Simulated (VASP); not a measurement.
VASP runs on Ga (space group Cmce) share one base input (PBE GGA, plane waves, VASP's PBE PAW potentials (set 64)) and change the settings named in each case.

### KPOINTS
```
Automatic mesh
0
Gamma
7 7 6
0 0 0
```

**POSCAR**
```
Ga
4.5072120
  0.4864503822  -0.8339348138   0.0000000000
  0.4864503822   0.8339348138   0.0000000000
  0.0000000000   0.0000000000   1.0000000000
Ga
4
direct
  0.6557000000   0.3443000000   0.4154000000
  0.3443000000   0.6557000000   0.5846000000
  0.8443000000   0.1557000000   0.9154000000
  0.1557000000   0.8443000000   0.0846000000
```

### INCAR
```
SYSTEM=Ga
PREC=Accurate; ENCUT=300; LREAL=.FALSE.
LASPH=.TRUE.
EDIFF=1E-6; NELM=100; ALGO=Normal
LMAXMIX=4
ISMEAR=0; SIGMA=0.272
GGA=PE
ISIF=2
LWAVE=.FALSE.; LCHARG=.FALSE.
```

POTCAR, in this order: Ga_d (PBE.64 set). Program: vasp_std.

| change | E(σ→0) (eV/atom) | pressure (GPa) | largest force (eV/Å) | −TS (eV) |
|---|---|---|---|---|
| base run | -2.8777 | 5.42 | 0.044 | -0.0256 |
| GGA removed, POTCAR Ga_d (LDA.64 set) | -3.6069 | -0.83 | 0.006 | -0.0274 |
| GGA_COMPAT = .FALSE., LNONCOLLINEAR = .TRUE., LSORBIT = .TRUE., MAGMOM = 0.0 0.0 0.0 0.0 0.0 0.0 0.0 0.0 0.0 0.0 0.0 0.0, program vasp_ncl | -2.8837 | 5.49 | 0.045 | -0.0255 |
| KPOINTS 4×4×3 Γ-centred mesh | -2.9049 | 5.76 | 0.070 | -0.0329 |
 Energies of different potentials or functionals have different zeros. At this cut-off the stress carries a Pulay error, which pulls relaxed volumes low.

The structure comes from a computed database's Ga entry; how it stands against other phases isn't given here. The cell was not relaxed at this level, and it may have been scaled.
